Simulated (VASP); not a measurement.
Computed with r2SCAN meta-GGA, VASP's PBE PAW potentials (set 64) (plane waves; VASP 6.6.1).

A VASP calculation is set up with these files.

File KPOINTS:
```
Regular mesh
0
G
  18 18 10
```

### INCAR
```
SYSTEM = Co
PREC = Accurate; ENCUT = 400; LREAL = .FALSE.
LASPH = .TRUE.
EDIFF = 1E-6; NELM = 100; ALGO = Normal
LMAXMIX = 4; LMIXTAU = .TRUE.
ISMEAR = 0; SIGMA = 0.05
METAGGA = R2SCAN
ISPIN = 2; MAGMOM = 2*1.7
ISIF = 2
LWAVE = .FALSE.; LCHARG = .FALSE.; LORBIT = 11
```

POSCAR:
```
Co
1
    1.2315525628    -2.1331118342     0.0000000000
    1.2315525628     2.1331118342     0.0000000000
    0.0000000000     0.0000000000     4.0157374022
Co
2
Direct
  0.3333330000   0.6666670000   0.2500000000
  0.6666670000   0.3333330000   0.7500000000
```

POTCAR, in this order: Co (PBE.64 set). Program: vasp_std.

The run wrote:

File OSZICAR:
```
       N       E                     dE             d eps       ncg     rms          rms(c)
DAV:   1     0.576116856377E+02    0.57612E+02   -0.73309E+03 13656   0.137E+03
DAV:   2    -0.293826123532E+02   -0.86994E+02   -0.80562E+02 13348   0.244E+02
DAV:   3    -0.314489129389E+02   -0.20663E+01   -0.20295E+01 15903   0.531E+01
DAV:   4    -0.314855162199E+02   -0.36603E-01   -0.36596E-01 19585   0.517E+00
DAV:   5    -0.314857184825E+02   -0.20226E-03   -0.20226E-03 16388   0.407E-01    0.179E+01
DAV:   6    -0.271858989671E+02    0.42998E+01   -0.23245E+01 14874   0.101E+02    0.102E+01
DAV:   7    -0.264151315161E+02    0.77077E+00   -0.27462E+00 15728   0.331E+01    0.535E+00
DAV:   8    -0.264381757868E+02   -0.23044E-01   -0.86228E-02 18497   0.281E+00    0.223E+00
DAV:   9    -0.264160988032E+02    0.22077E-01   -0.19451E-02 17347   0.220E+00    0.761E-01
DAV:  10    -0.264135882463E+02    0.25106E-02   -0.14397E-02 17290   0.219E+00    0.311E-01
DAV:  11    -0.264134328221E+02    0.15542E-03   -0.15418E-03 15968   0.697E-01    0.143E-01
DAV:  12    -0.264135323507E+02   -0.99529E-04   -0.61861E-05 17606   0.127E-01    0.646E-02
DAV:  13    -0.264135506484E+02   -0.18298E-04   -0.19242E-05 18535   0.539E-02    0.267E-02
DAV:  14    -0.264135573775E+02   -0.67291E-05   -0.67364E-06 14930   0.363E-02    0.145E-02
DAV:  15    -0.264135575842E+02   -0.20662E-06   -0.92307E-07  7634   0.196E-02
   1 F= -.26413558E+02 E0= -.26412334E+02  d E =-.244808E-02  mag=     3.4795
```

**OUTCAR**
```
------------------------ aborting loop because EDIFF is reached ----------------------------------------
  FORCE on cell =-STRESS in cart. coord.  units (eV):
  Direction    XX          YY          ZZ          XY          YZ          ZX
  --------------------------------------------------------------------------------------
  Total        0.2245133      0.2245133     -0.0031871      0.0000000     -0.0000000      0.0000000
  in kB       17.0486800     17.0486836     -0.2420127      0.0000000     -0.0000000      0.0000000
  external PRESSURE =      11.2851170 kB  Pullay stress =       0.0000000 kB
  volume of cell :       21.10
      direct lattice vectors                 reciprocal lattice vectors
     1.231552563 -2.133111834  0.000000000     0.405991604 -0.234399337  0.000000000
     1.231552563  2.133111834  0.000000000     0.405991604  0.234399337  0.000000000
     0.000000000  0.000000000  4.015737402     0.000000000  0.000000000  0.249020267
 POSITION                                       TOTAL-FORCE (eV/Angst)
 -----------------------------------------------------------------------------------
      1.23155      0.71104      1.00393         0.000000      0.000000      0.000000
      1.23155     -0.71104      3.01180         0.000000     -0.000000      0.000000
 -----------------------------------------------------------------------------------
    total drift:                               -0.000023     -0.000006     -0.000027
  FREE ENERGIE OF THE ION-ELECTRON SYSTEM (eV)
  ---------------------------------------------------
  free  energy   TOTEN  =       -26.4135575842 eV

  energy  without entropy=      -26.4111095067  energy(sigma->0) =      -26.41233355

 total charge

# of ion       s       p       d       tot
------------------------------------------
    1        0.523   0.585   7.242   8.349
    2        0.523   0.585   7.242   8.349
--------------------------------------------------
tot          1.046   1.170  14.483  16.699

 magnetization (x)

# of ion       s       p       d       tot
------------------------------------------
    1       -0.013  -0.085   1.895   1.798
    2       -0.013  -0.085   1.895   1.798
--------------------------------------------------
tot         -0.025  -0.170   3.791   3.596
```
(Selected blocks of OUTCAR.)

OUTCAR:
```
 val. band max:       10.7221509817   @ k =   0.1667   0.1111   0.2000

 cond. band min:      10.7298975969   @ k =   0.1667   0.0556   0.1000


 Fermi energy:        10.7248089214

 spin component 1

 k-point     1 :       0.0000    0.0000    0.0000
  band No.  band energies     occupation
      1       1.2096      1.00000
      2       4.8269      1.00000
      3       7.2805      1.00000
      4       7.3454      1.00000
      5       7.3458      1.00000
      6       7.6538      1.00000
      7       7.6541      1.00000
      8       8.0177      1.00000
      9       8.0178      1.00000
     10       9.1246      1.00000
     11       9.1246      1.00000
     12      10.3848      1.00000
     13      17.0344      0.00000
     14      33.7669      0.00000
     15      36.6786      0.00000

 k-point     2 :       0.0556    0.0000    0.0000
  band No.  band energies     occupation
      1       1.3249      1.00000
      2       4.8947      1.00000
      3       7.1725      1.00000
      4       7.3984      1.00000
      5       7.4405      1.00000
      6       7.6288      1.00000
      7       7.7013      1.00000
      8       7.9623      1.00000
      9       7.9848      1.00000
     10       8.7191      1.00000
     11       9.1384      1.00000
     12      10.9229      0.00000
     13      17.0565      0.00000
     14      32.9109      0.00000
     15      34.8725      0.00000

 k-point     3 :       0.1111    0.0000    0.0000
  band No.  band energies     occupation
      1       1.6652      1.00000
      2       5.0830      1.00000
      3       7.0084      1.00000
      4       7.5147      1.00000
      5       7.5537      1.00000
      6       7.6262      1.00000
      7       7.7020      1.00000
      8       7.8391      1.00000
      9       7.8949      1.00000
     10       8.2264      1.00000
     11       9.1733      1.00000
     12      11.9104      0.00000
     13      17.1275      0.00000
...
```

The crystal is ferromagnetic Co in the hcp structure. Its cell comes from an earlier relaxation but isn't at equilibrium in this run: an in-plane stress of about 17 kB remains.
